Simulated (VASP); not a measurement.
# BiP in VASP: notebook

One slab, BiP, is run at these levels: PBE; tasks: single point.

All numbers are computed with VASP 6.6.1; they aren't measurements. Logs are shortened: lines on timing, memory, paths and dates and some standing lists are left out, and cuts for length are marked.

## 1. The slab as given

The cell holds a slab with vacuum, 2 atoms: a = 3.852 Å, b = 3.852 Å, c = 26.586 Å, α = 90.00°, β = 90.00°, γ = 120.00°.

The cell was built by a generator and needn't be a form met in nature.

## 2. Single point, PBE

File INCAR:

```
PREC     = Accurate       # precision mode
ENCUT    = 520            # plane-wave cutoff, eV
EDIFF    = 1E-7           # SCF threshold, eV
ISMEAR   = 0              # smearing method
SIGMA    = 0.01           # smearing width, eV
LREAL    = False          # projectors in reciprocal space
LASPH    = True           # aspherical terms in the spheres
NELM     = 100            # most SCF steps
ALGO     = Normal         # electronic algorithm
ISIF     = 2              # what is computed and relaxed
LWAVE    = False          # write WAVECAR
LCHARG   = True           # write CHGCAR
LDIPOL   = True         
IDIPOL   = 3            
DIPOL    = 0.5 0.5 0.346
GGA      = PE             # functional
LELF     = True           # ELF
LVHAR    = True         
LVACPOTAV= True         
NBANDS   = 17             # bands
```

File KPOINTS:

```
Automatic mesh
0
Gamma
  6 6 1
```

File POSCAR:

```
BiP
1.0
    3.8522689352      0.0000000000      0.0000000000
   -1.9261344676      3.3361627601      0.0000000000
    0.0000000000      0.0000000000     26.5856606470
P Bi
1 1
Direct
    0.3333333333      0.6666666667      0.3184277723
    0.6666666667      0.3333333333      0.3734049629
```

Potentials or basis: VASP PAW PBE potentials, release 64 (P, Bi_d).

Launch:

```console
cat potpaw_PBE.64/P/POTCAR potpaw_PBE.64/Bi_d/POTCAR > POTCAR
mpirun -np 1 vasp_std > vasp.out
```

OUTCAR:

```text
PREC = Accurate
   ENCUT = 520
   EDIFF = 1E-7
   ISMEAR = 0
   LREAL = False
   LASPH = True
   NELM = 100
   ISIF = 2
   GGA = PE

 ion  position               nearest neighbor table
   1  0.333  0.667  0.318-   2 2.66   2 2.66   2 2.66
   2  0.667  0.333  0.373-   1 2.66   1 2.66   1 2.66

  LATTYP: Found a hexagonal cell.
 ALAT       =     3.8522689352
 C/A-ratio  =     6.9012992328

  Lattice vectors:

 A1 = (   3.8522689352,   0.0000000000,   0.0000000000)
 A2 = (  -1.9261344676,   3.3361627601,   0.0000000000)
 A3 = (   0.0000000000,   0.0000000000,  26.5856606470)

Analysis of symmetry for initial positions (statically):
=====================================================================
 Subroutine PRICEL returns:
 Original cell was already a primitive cell.

 Routine SETGRP: Setting up the symmetry group for a
 hexagonal supercell.

 Subroutine GETGRP returns: Found  6 space group operations
 (whereof  6 operations were pure point group operations)
 out of a pool of 24 trial point group operations.

The static configuration has the point symmetry C_3v.

Analysis of symmetry for dynamics (positions and initial velocities):
=====================================================================
 Subroutine PRICEL returns:
 Original cell was already a primitive cell.

 Routine SETGRP: Setting up the symmetry group for a
 hexagonal supercell.

 Subroutine GETGRP returns: Found  6 space group operations
 (whereof  6 operations were pure point group operations)
 out of a pool of 24 trial point group operations.

The dynamic configuration has the point symmetry C_3v.

 Subroutine INISYM returns: Found  6 space group operations
 (whereof  6 operations are pure point group operations),
 and found     1 'primitive' translations

----------------------------------------------------------------------------------------

                                     Primitive cell

  volume of cell :     341.6735

  direct lattice vectors                    reciprocal lattice vectors
     3.852268935  0.000000000  0.000000000     0.259587276  0.149872784  0.000000000
    -1.926134468  3.336162760  0.000000000     0.000000000  0.299745568  0.000000000
     0.000000000  0.000000000 26.585660647     0.000000000  0.000000000  0.037614262

  length of vectors
     3.852268935  3.852268935 26.585660647     0.299745568  0.299745568  0.037614262

  position of ions in fractional coordinates (direct lattice)
     0.333333333  0.666666667  0.318427772
     0.666666667  0.333333333  0.373404963

  ion indices of the primitive-cell ions
   primitive index   ion index
                 1           1
                 2           2

----------------------------------------------------------------------------------------

 KPOINTS: Automatic mesh

Automatic generation of k-mesh.
 Grid dimensions read from file:
 generate k-points for:    6    6    1

 Generating k-lattice:

  Cartesian coordinates                     Fractional coordinates (reciprocal lattice)
     0.043264546  0.024978797  0.000000000     0.166666667  0.000000000  0.000000000
     0.000000000  0.049957595  0.000000000     0.000000000  0.166666667  0.000000000
     0.000000000  0.000000000  0.037614262     0.000000000  0.000000000  1.000000000

  Length of vectors
     0.049957595  0.049957595  0.037614262

  Shift w.r.t. Gamma in fractional coordinates (k-lattice)
     0.000000000  0.000000000  0.000000000

 Subroutine IBZKPT returns following result:
 ===========================================

 Found      7 irreducible k-points:

 Following reciprocal coordinates:
            Coordinates               Weight
  0.000000  0.000000  0.000000      1.000000
  0.166667 -0.000000  0.000000      6.000000
  0.333333 -0.000000  0.000000      6.000000
  0.500000 -0.000000  0.000000      3.000000
  0.166667  0.166667  0.000000      6.000000
  0.333333  0.166667  0.000000     12.000000
  0.333333  0.333333  0.000000      2.000000
   k-points           NKPTS =      7   k-points in BZ     NKDIM =      7   number of bands    NBANDS=     17
   number of dos      NEDOS =    301   number of ions     NIONS =      2
   total plane-waves  NPLWV = 180000
   dimension x,y,z NGX =    30 NGY =   30 NGZ =  200
   dimension x,y,z NGXF=    60 NGYF=   60 NGZF=  400
   ions per type =               1   1
   NGX,Y,Z   is equivalent  to a cutoff of  12.95, 12.95, 12.51 a.u.
   NGXF,Y,Z  is equivalent  to a cutoff of  25.89, 25.89, 25.01 a.u.
 SYSTEM =  unknown system
   PREC   = accura    normal or accurate (medium, high low for compatibility)
   ISTART =      0    job   : 0-new  1-cont  2-samecut
   ICHARG =      2    charge: 1-file 2-atom 10-const
   ISPIN  =      1    spin polarized calculation?
   LNONCOLLINEAR =      F non collinear calculations
   LSORBIT =      F    spin-orbit coupling
   LASPH  =      T    aspherical Exc in radial PAW
   ENCUT  =  520.0 eV  38.22 Ry    6.18 a.u.   7.16  7.16 49.43*2*pi/ulx,y,z
   NELM   =    100;   NELMIN=  2; NELMDL= -5     # of ELM steps
   EDIFF  = 0.1E-06   stopping-criterion for ELM
   LREAL  =      F    real-space projection
   EDIFFG = 0.1E-05   stopping-criterion for IOM
   NSW    =      0    number of steps for IOM
   IBRION =     -1    ionic relax: 0-MD 1-quasi-New 2-CG
   NFREE  =      0    steps in history (QN), initial steepest desc. (CG)
   ISIF   =      2    stress and relaxation
   ISYM   =      2    0-nonsym 1-usesym 2-fastsym
   POTIM  = 0.5000    time-step for ionic-motion
   TEBEG  =    0.0;   TEEND  =   0.0 temperature during run
   PSTRESS=    0.0 pullay stress
   NELECT =      20.0000    total number of electrons
   NUPDOWN=      -1.0000    fix difference up-down
   EMIN   =  10.00;   EMAX   =-10.00  energy-range for DOS
   EFERMI =   0.00;   METHOD = LEGACY
   ISMEAR =     0;   SIGMA  =   0.01  broadening in eV -4-tet -1-fermi 0-gaus
   EFERMI_NEDOS =   21; number of points for ismear=-14 and -15
   IALGO  =     38    algorithm
   IMIX   =      4    mixing-type and parameters
     AMIX     =   0.40;   BMIX     =  1.00
     AMIX_MAG =   1.60;   BMIX_MAG =  1.00
  volume/ion in A,a.u.               =     170.84      1152.86
  Fermi-wavevector in a.u.,A,eV,Ry     =   0.635645  1.201194  5.497354  0.404044
  Thomas-Fermi vector in A             =   1.700048
   LORBIT       =      0    0 simple, 1 ext, 2 COOP (PROOUT), +10 PAW based schemes
   GGA     = PE    functional components
   LHFCALC =     F    Hartree Fock is set to
   AEXX    =    0.0000 exact exchange contribution
   IVDW    =     0    specifies the selected vdW correction
   LEPSILON=     F    determine dielectric tensor
   LRPA    =     F    only Hartree local field effects (RPA)
 non-spin polarized calculation
 Gauss-broadening in eV      SIGMA  =   0.01
  energy-cutoff  :      520.00
  volume of cell :      341.67
 maximum number of plane-waves:      9237
 NGX is ok and might be reduce to    30
   NGX = 15   NGY = 15   NGZ = 99

 dipolmoment           0.000000      0.000000      0.000011 electrons x Angstroem

 number of electron      19.9999996 magnetization

 dipolmoment           0.000000      0.000000     -0.102295 electrons x Angstroem

 Free energy of the ion-electron system (eV)
  ---------------------------------------------------
  ext. energy  EPLUGINS =         0.00000000
  ---------------------------------------------------
  free energy    TOTEN  =        -8.77690137 eV

  energy without entropy =       -8.77690137  energy(sigma->0) =       -8.77690137

 E-fermi :  -3.4211     XC(G=0):  -2.0270

 val. band max:       -3.4935961232   @ k =   0.0000   0.0000   0.0000
 cond. band min:      -1.9882378022   @ k =   0.0000   0.0000   0.0000
 fundamental gap:      1.5053583211
 Fermi energy:        -3.4210770527

 k-point     1 :       0.0000    0.0000    0.0000
  band No.  band energies     occupation
      1     -25.6887      2.00000
      2     -25.6887      2.00000
      3     -25.6101      2.00000
      4     -25.6045      2.00000
      5     -25.6045      2.00000
      6     -16.2087      2.00000
[... 9 lines left out ...]
     16       2.0370      0.00000
     17       2.2621      0.00000

 k-point     2 :       0.1667   -0.0000    0.0000
  band No.  band energies     occupation
      1     -25.6930      2.00000
      2     -25.6742      2.00000
      3     -25.6129      2.00000
      4     -25.6057      2.00000
      5     -25.6001      2.00000
      6     -15.8760      2.00000
[... 9 lines left out ...]
     16       2.3611      0.00000
     17       2.6424      0.00000

 k-point     3 :       0.3333   -0.0000    0.0000
  band No.  band energies     occupation
      1     -25.7039      2.00000
      2     -25.6469      2.00000
      3     -25.6279      2.00000
      4     -25.6062      2.00000
      5     -25.5796      2.00000
      6     -14.9467      2.00000
[... 9 lines left out ...]
     16       3.1129      0.00000
     17       3.5304      0.00000

 k-point     4 :       0.5000   -0.0000    0.0000
  band No.  band energies     occupation
      1     -25.7102      2.00000
      2     -25.6358      2.00000
      3     -25.6351      2.00000
      4     -25.6037      2.00000
      5     -25.5690      2.00000
      6     -14.0798      2.00000
[... 9 lines left out ...]
     16       4.0349      0.00000
     17       4.5738      0.00000

 k-point     5 :       0.1667    0.1667    0.0000
  band No.  band energies     occupation
      1     -25.6949      2.00000
      2     -25.6593      2.00000
      3     -25.6221      2.00000
      4     -25.6089      2.00000
      5     -25.5847      2.00000
      6     -15.2378      2.00000
[... 9 lines left out ...]
     16       2.9242      0.00000
     17       3.2364      0.00000

 k-point     6 :       0.3333    0.1667    0.0000
  band No.  band energies     occupation
      1     -25.6971      2.00000
      2     -25.6462      2.00000
      3     -25.6295      2.00000
      4     -25.6098      2.00000
      5     -25.5714      2.00000
      6     -14.1648      2.00000
[... 9 lines left out ...]
     16       3.9648      0.00000
     17       4.5009      0.00000

 k-point     7 :       0.3333    0.3333    0.0000
  band No.  band energies     occupation
      1     -25.6831      2.00000
      2     -25.6541      2.00000
      3     -25.6222      2.00000
      4     -25.6189      2.00000
      5     -25.5705      2.00000
      6     -13.4493      2.00000
[... 9 lines left out ...]
     16       4.6274      0.00000
     17       4.7429      0.00000

------------------------ aborting loop because EDIFF is reached ----------------------------------------

  FORCE on cell =-STRESS in cart. coord.  units (eV):
  Direction    XX          YY          ZZ          XY          YZ          ZX
  --------------------------------------------------------------------------------------
  -------------------------------------------------------------------------------------
  Total        0.4632576      0.4632576      0.3100837      0.0000000     -0.0000000      0.0000000
  in kB        2.1723105      2.1723105      1.4540461      0.0000000     -0.0000000      0.0000000
  external PRESSURE =       1.9328890 kB  Pullay stress =       0.0000000 kB

 VOLUME and BASIS-vectors are now :
 -----------------------------------------------------------------------------
  energy-cutoff  :      520.00
  volume of cell :      341.67
      direct lattice vectors                 reciprocal lattice vectors
     3.852268935  0.000000000  0.000000000     0.259587276  0.149872784  0.000000000
    -1.926134468  3.336162760  0.000000000     0.000000000  0.299745568  0.000000000
     0.000000000  0.000000000 26.585660647     0.000000000  0.000000000  0.037614262

 POSITION                                       TOTAL-FORCE (eV/Angst)
 -----------------------------------------------------------------------------------
     -0.00000      2.22411      8.46561        -0.000000      0.000000     -0.223416
      1.92613      1.11205      9.92722         0.000000     -0.000000      0.223416
 -----------------------------------------------------------------------------------
    total drift:                               -0.000000      0.000000     -0.000478

  FREE ENERGIE OF THE ION-ELECTRON SYSTEM (eV)
  ---------------------------------------------------
  free  energy   TOTEN  =        -8.7769013662 eV

  energy  without entropy=       -8.7769013662  energy(sigma->0) =       -8.77690137

 vacuum level on the upper side and lower side of the slab         0.991         2.432
```

It took 2.2 min on 1 thread of Intel Xeon Platinum 8259CL at 2.50GHz (Skylake/Cascade Lake), shared host; peak memory 0.44 GiB.

What came out:

```yaml
Free_energy: -8.7769 eV
Largest_force: 0.223 eV/Å
Band_gap_on_the_k_mesh: 1.51 eV, direct
Ionisation_potential_of_the_upper_face: 4.48 eV
```

Forces in eV/Å, atoms in the order of the input:
```
P    0.000  0.000 -0.223
Bi   0.000  0.000  0.223
```

Caveat: spin-orbit coupling is left out, which as a rule narrows the gap of such compounds by several tenths of an eV.

## 3. Single point, PBE

File INCAR:

```
SYSTEM = BiP
PREC = Accurate
ENCUT = 520
EDIFF = 1E-7
ISMEAR = 1
SIGMA = 0.2
LREAL = .FALSE.
LASPH = .TRUE.
NELM = 100
ALGO = Fast
ISIF = 2
LWAVE = .FALSE.
LCHARG = .TRUE.
LDIPOL = .TRUE.
IDIPOL = 3
DIPOL = 0.5 0.5 0.346
GGA = PE
LELF = .TRUE.
LVHAR = .TRUE.
LVACPOTAV = .TRUE.
NBANDS = 17
```

File KPOINTS:

```
Automatic mesh
0
G
  6 6 1
  0 0 0
```

POSCAR is that of step 2.

Potentials or basis: VASP PAW PBE potentials, release 64 (P, Bi_d).

Launch:

```console
cat potpaw_PBE.64/P/POTCAR potpaw_PBE.64/Bi_d/POTCAR > POTCAR
mpirun -np 1 vasp_std > vasp.out
```

Run time: 2.1 min. Hardware: 1 thread of Intel Xeon Platinum 8259CL at 2.50GHz (Skylake/Cascade Lake), shared host; peak memory 0.42 GiB.

The run converged. Its results:

| Quantity | Value |
| --- | --- |
| Free energy | -8.7761 eV |
| Largest force | 0.247 eV/Å |
| Band gap on the k mesh | 1.51 eV, direct |
| Ionisation potential of the upper face | 4.49 eV |

Forces on the atoms (eV/Å):
```
P    0.000  0.000 -0.247
Bi   0.000  0.000  0.247
```

Levels at points of the mesh, in eV from the valence-band top:
```tsv
k point	band 6	band 7	band 8	band 9	band 10	band 11	band 12	band 13	band 14	band 15
(0.00, 0.00, 0.00)	-12.71	-6.91	-0.35	0.00	0.00	1.51	3.65	3.65	4.14	4.89
(0.50, 0.00, 0.00)	-10.59	-8.57	-3.03	-1.57	-1.31	1.87	3.13	4.38	5.86	7.21
```

Caveat: spin-orbit coupling is left out, which as a rule narrows the gap of such compounds by several tenths of an eV. PBE gaps usually lie below the measured ones, often by a third to a half.

## 4. Single point, PBE

File INCAR:

```
SYSTEM = BiP
PREC = Accurate
ENCUT = 520
EDIFF = 1E-6
ISMEAR = 0
SIGMA = 0.01
LREAL = .False.
LASPH = .True.
NELM = 100
ALGO = Fast
ISIF = 2
LWAVE = .False.
LCHARG = .True.
LDIPOL = .True.
IDIPOL = 3
DIPOL = 0.5 0.5 0.346
GGA = PE
LELF = .True.
LVHAR = .True.
LVACPOTAV = .True.
NBANDS = 17
```

File KPOINTS:

```
Automatic mesh
0
Gamma
  6 6 1
  0 0 0
```

POSCAR is that of step 3.

Potentials or basis: VASP PAW PBE potentials, release 64 (P, Bi_d).

Launch:

```console
cat potpaw_PBE.64/P/POTCAR potpaw_PBE.64/Bi_d/POTCAR > POTCAR
mpirun -np 1 vasp_std > vasp.out
```

OUTCAR:

```text
SYSTEM = BiP
   PREC = Accurate
   ENCUT = 520
   EDIFF = 1E-6
   ISMEAR = 0
   LREAL = .False.
   LASPH = .True.
   NELM = 100
   ISIF = 2
   GGA = PE

 ion  position               nearest neighbor table
   1  0.333  0.667  0.318-   2 2.66   2 2.66   2 2.66
   2  0.667  0.333  0.373-   1 2.66   1 2.66   1 2.66

  LATTYP: Found a hexagonal cell.
 ALAT       =     3.8522689352
 C/A-ratio  =     6.9012992328

  Lattice vectors:
[... 316 lines left out ...]

  FORCE on cell =-STRESS in cart. coord.  units (eV):
  Direction    XX          YY          ZZ          XY          YZ          ZX
  --------------------------------------------------------------------------------------
  -------------------------------------------------------------------------------------
  Total        0.4631521      0.4631521      0.3098608      0.0000000     -0.0000000      0.0000000
  in kB        2.1718155      2.1718155      1.4530012      0.0000000     -0.0000000      0.0000000
  external PRESSURE =       1.9322107 kB  Pullay stress =       0.0000000 kB

 VOLUME and BASIS-vectors are now :
 -----------------------------------------------------------------------------
  energy-cutoff  :      520.00
  volume of cell :      341.67
      direct lattice vectors                 reciprocal lattice vectors
     3.852268935  0.000000000  0.000000000     0.259587276  0.149872784  0.000000000
    -1.926134468  3.336162760  0.000000000     0.000000000  0.299745568  0.000000000
     0.000000000  0.000000000 26.585660647     0.000000000  0.000000000  0.037614262

 POSITION                                       TOTAL-FORCE (eV/Angst)
 -----------------------------------------------------------------------------------
     -0.00000      2.22411      8.46561        -0.000000     -0.000000     -0.223428
      1.92613      1.11205      9.92722         0.000000      0.000000      0.223428
 -----------------------------------------------------------------------------------
    total drift:                               -0.000000      0.000000     -0.000484

  FREE ENERGIE OF THE ION-ELECTRON SYSTEM (eV)
  ---------------------------------------------------
  free  energy   TOTEN  =        -8.7769009383 eV

  energy  without entropy=       -8.7769009383  energy(sigma->0) =       -8.77690094

 vacuum level on the upper side and lower side of the slab         0.991         2.432
```

OSZICAR:

```text
N       E                     dE             d eps       ncg     rms          rms(c)
DAV:   1     0.121654209016E+03    0.12165E+03   -0.84338E+03   294   0.837E+02
DAV:   2     0.197195458824E+01   -0.11968E+03   -0.11776E+03   299   0.206E+02
DAV:   3    -0.888419727873E+01   -0.10856E+02   -0.10821E+02   318   0.715E+01
[... 14 lines left out ...]
RMM:  18    -0.877688798520E+01   -0.15656E-04   -0.71910E-07   247   0.441E-03    0.138E-03
RMM:  19    -0.877689467498E+01   -0.66898E-05   -0.47324E-07   247   0.382E-03    0.522E-04
RMM:  20    -0.877689851091E+01   -0.38359E-05   -0.22783E-07   194   0.271E-03    0.267E-04
RMM:  21    -0.877690010066E+01   -0.15898E-05   -0.16932E-07   186   0.259E-03    0.309E-04
RMM:  22    -0.877690093829E+01   -0.83763E-06   -0.14484E-07   175   0.242E-03
   1 F= -.87769009E+01 E0= -.87769009E+01  d E =-.314707E-29
```

It took 1.7 min on 1 thread of Intel Xeon Platinum 8259CL at 2.50GHz (Skylake/Cascade Lake), shared host; peak memory 0.43 GiB.

What came out:

```
Free energy                            : -8.7769 eV
Largest force                          : 0.223 eV/Å
Band gap on the k mesh                 : 1.51 eV, direct
Ionisation potential of the upper face : 4.48 eV
```

Forces in eV/Å, atoms in the order of the input:
```
P    0.000  0.000 -0.223
Bi   0.000  0.000  0.223
```

Caveat: spin-orbit coupling is left out, which as a rule narrows the gap of such compounds by several tenths of an eV. PBE gaps usually lie below the measured ones, often by a third to a half.
